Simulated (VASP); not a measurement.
These are PBE GGA with D4 dispersion, VASP's PBE PAW potentials (set 64) (plane waves; VASP) values and carry that method's errors.

VASP ran on this input.

**KPOINTS**
```
Automatic mesh
0
Gamma
5 5 3
0 0 0
```

INCAR:
```
! general
SYSTEM   =  Mg3Sb2
PREC     =  Accurate
ENCUT    =  520
LREAL    =  .FALSE.
LASPH    =  .TRUE.

! electronic loop
EDIFF    =  1E-6
NELM     =  100
ALGO     =  Normal
LMAXMIX  =  4

! smearing
ISMEAR   =  0
SIGMA    =  0.05

! functional
GGA      =  PE
IVDW     =  13

! ions
IBRION   =  2
NSW      =  60
ISIF     =  3
EDIFFG   =  -0.02

! output
LWAVE    =  .FALSE.
LCHARG   =  .FALSE.
```

**POSCAR**
```
Mg3Sb2
1.0
  2.2796076352  -3.9483964042   0.0000000000
  2.2796076352   3.9483964042   0.0000000000
  0.0000000000   0.0000000000   7.1189879886
Mg Sb
3 2
Direct
  0.0000000000   0.0000000000   0.0000000000
  0.3333330000   0.6666670000   0.6333849388
  0.6666670000   0.3333330000   0.3666150612
  0.3333330000   0.6666670000   0.2239912601
  0.6666670000   0.3333330000   0.7760087399
```

POTCAR, in this order: Mg Sb (PBE.64 set). Program: vasp_std.

Output

**OSZICAR**
```
       N       E                     dE             d eps       ncg     rms          rms(c)
DAV:   1     0.492686585529E+02    0.49269E+02   -0.53020E+03   288   0.101E+03
DAV:   2    -0.111587796801E+02   -0.60427E+02   -0.55863E+02   348   0.137E+02
DAV:   3    -0.150906601576E+02   -0.39319E+01   -0.38655E+01   360   0.377E+01
DAV:   4    -0.151506927198E+02   -0.60033E-01   -0.59958E-01   352   0.530E+00
DAV:   5    -0.151516535360E+02   -0.96082E-03   -0.96077E-03   360   0.799E-01    0.446E+00
DAV:   6    -0.146677109203E+02    0.48394E+00   -0.66952E-01   328   0.381E+00    0.279E+00
DAV:   7    -0.145658083092E+02    0.10190E+00   -0.48493E-01   344   0.336E+00    0.105E+00
DAV:   8    -0.145648130506E+02    0.99526E-03   -0.28568E-02   308   0.995E-01    0.727E-02
DAV:   9    -0.145646731643E+02    0.13989E-03   -0.13531E-03   356   0.242E-01    0.359E-02
DAV:  10    -0.145647093096E+02   -0.36145E-04   -0.10086E-04   344   0.667E-02    0.272E-02
DAV:  11    -0.145647335789E+02   -0.24269E-04   -0.29594E-05   324   0.358E-02    0.960E-03
DAV:  12    -0.145647350032E+02   -0.14243E-05   -0.37124E-06   352   0.122E-02    0.248E-03
DAV:  13    -0.145647355531E+02   -0.54994E-06   -0.10248E-06   220   0.577E-03
   1 F= -.16017030E+02 E0= -.16016358E+02  d E =-.160170E+02
       N       E                     dE             d eps       ncg     rms          rms(c)
DAV:   1    -0.145627984868E+02    0.19365E-02   -0.16364E-02   344   0.701E-01    0.733E-02
DAV:   2    -0.145625185274E+02    0.27996E-03   -0.76787E-04   320   0.180E-01    0.413E-02
DAV:   3    -0.145624115941E+02    0.10693E-03   -0.26688E-04   352   0.827E-02    0.980E-03
DAV:   4    -0.145624098621E+02    0.17320E-05   -0.17842E-05   312   0.266E-02    0.465E-03
DAV:   5    -0.145624100122E+02   -0.15001E-06   -0.21672E-06   264   0.893E-03
   2 F= -.16017902E+02 E0= -.16017315E+02  d E =-.872424E-03
       N       E                     dE             d eps       ncg     rms          rms(c)
DAV:   1    -0.145608493743E+02    0.15605E-02   -0.54414E-03   340   0.404E-01    0.422E-02
DAV:   2    -0.145607565545E+02    0.92820E-04   -0.25361E-04   324   0.103E-01    0.238E-02
DAV:   3    -0.145607212108E+02    0.35344E-04   -0.90778E-05   352   0.481E-02    0.556E-03
DAV:   4    -0.145607209764E+02    0.23442E-06   -0.59602E-06   312   0.154E-02
   3 F= -.16018061E+02 E0= -.16017532E+02  d E =-.103118E-02
       N       E                     dE             d eps       ncg     rms          rms(c)
DAV:   1    -0.145604393692E+02    0.28184E-03   -0.12044E-04   344   0.607E-02    0.627E-03
DAV:   2    -0.145604373989E+02    0.19703E-05   -0.56718E-06   324   0.154E-02    0.349E-03
DAV:   3    -0.145604367845E+02    0.61446E-06   -0.19510E-06   256   0.724E-03
   4 F= -.16018063E+02 E0= -.16017544E+02  d E =-.103326E-02
       N       E                     dE             d eps       ncg     rms          rms(c)
DAV:   1    -0.145628797222E+02   -0.24423E-02   -0.20537E-03   320   0.256E-01    0.341E-02
DAV:   2    -0.145628163796E+02    0.63343E-04   -0.12713E-04   332   0.693E-02    0.205E-02
DAV:   3    -0.145627962517E+02    0.20128E-04   -0.61956E-05   328   0.371E-02    0.500E-03
DAV:   4    -0.145627948483E+02    0.14033E-05   -0.19739E-06   248   0.102E-02    0.405E-03
DAV:   5    -0.145627938049E+02    0.10434E-05   -0.64966E-07   172   0.547E-03    0.109E-03
DAV:   6    -0.145627938126E+02   -0.76253E-08   -0.11542E-07   160   0.272E-03
   5 F= -.16018181E+02 E0= -.16017690E+02  d E =-.117409E-03
       N       E                     dE             d eps       ncg     rms          rms(c)
DAV:   1    -0.145637988055E+02   -0.10050E-02   -0.39228E-04   324   0.112E-01    0.148E-02
DAV:   2    -0.145637866920E+02    0.12114E-04   -0.24160E-05   332   0.302E-02    0.884E-03
DAV:   3    -0.145637824150E+02    0.42770E-05   -0.11715E-05   332   0.161E-02    0.221E-03
DAV:   4    -0.145637819854E+02    0.42961E-06   -0.36145E-07   160   0.444E-03
   6 F= -.16018190E+02 E0= -.16017711E+02  d E =-.127226E-03
       N       E                     dE             d eps       ncg     rms          rms(c)
DAV:   1    -0.145634504837E+02    0.33193E-03   -0.46379E-04   312   0.156E-01    0.733E-03
DAV:   2    -0.145634499419E+02    0.54181E-06   -0.16313E-05   336   0.277E-02    0.498E-03
DAV:   3    -0.145634496111E+02    0.33080E-06   -0.21199E-06   212   0.841E-03
   7 F= -.16018278E+02 E0= -.16017827E+02  d E =-.880000E-04
```

**OUTCAR**
```
------------------------ aborting loop because EDIFF is reached ----------------------------------------
  Edisp (eV):   -1.45483
  FORCE on cell =-STRESS in cart. coord.  units (eV):
  Direction    XX          YY          ZZ          XY          YZ          ZX
  --------------------------------------------------------------------------------------
  Total      -0.01723    -0.01723    -0.03017     0.00000    -0.00000     0.00000
  in kB      -0.21578    -0.21578    -0.37773     0.00000    -0.00000     0.00000
  external pressure =       -0.27 kB  Pullay stress =        0.00 kB
  volume of cell :      127.96
      direct lattice vectors                 reciprocal lattice vectors
     2.272121257 -3.935429615  0.000000000     0.220058678 -0.127050932  0.000000000
     2.272121257  3.935429615 -0.000000000     0.220058678  0.127050932 -0.000000000
    -0.000000000  0.000000000  7.155171518    -0.000000000  0.000000000  0.139759054
 POSITION                                       TOTAL-FORCE (eV/Angst)
 -----------------------------------------------------------------------------------
      2.27212     -3.93543      7.15517         0.000000     -0.000000      0.000000
      2.27212      1.31181      4.52805         0.000000     -0.000000     -0.015918
      2.27212     -1.31181      2.62712         0.000000      0.000000      0.015918
      2.27212      1.31181      1.60016        -0.000000     -0.000000      0.003154
      2.27212     -1.31181      5.55501        -0.000000      0.000000     -0.003154
 -----------------------------------------------------------------------------------
    total drift:                                0.000000      0.000000      0.000000
  FREE ENERGIE OF THE ION-ELECTRON SYSTEM (eV)
  ---------------------------------------------------
  free  energy   TOTEN  =       -16.0182783862 eV

  energy  without entropy=      -16.0173761876  energy(sigma->0) =      -16.01782729

 reached required accuracy - stopping structural energy minimisation
```
(Selected blocks of OUTCAR.)

### CONTCAR
```
Mg3Sb2
   1.00000000000000
     2.2721212568147777   -3.9354296149070644    0.0000000000000000
     2.2721212568147777    3.9354296149070644   -0.0000000000000000
    -0.0000000000000000    0.0000000000000000    7.1551715178577098
  Mg              Sb
     3     2
Direct
     1.0000000000000000    0.0000000000000000    1.0000000000000000
     0.3333330000000032    0.6666669999999968    0.6328366347821479
     0.6666669999999968    0.3333330000000032    0.3671633652178523
     0.3333330000000032    0.6666669999999968    0.2236373379640592
     0.6666669999999968    0.3333330000000032    0.7763626620359408
```

The compound is Mg3Sb2 in the a-la2o3 structure. This run relaxes it. Symmetry was kept, so distortions that lower it aren't found. The start is the result of an earlier pass.
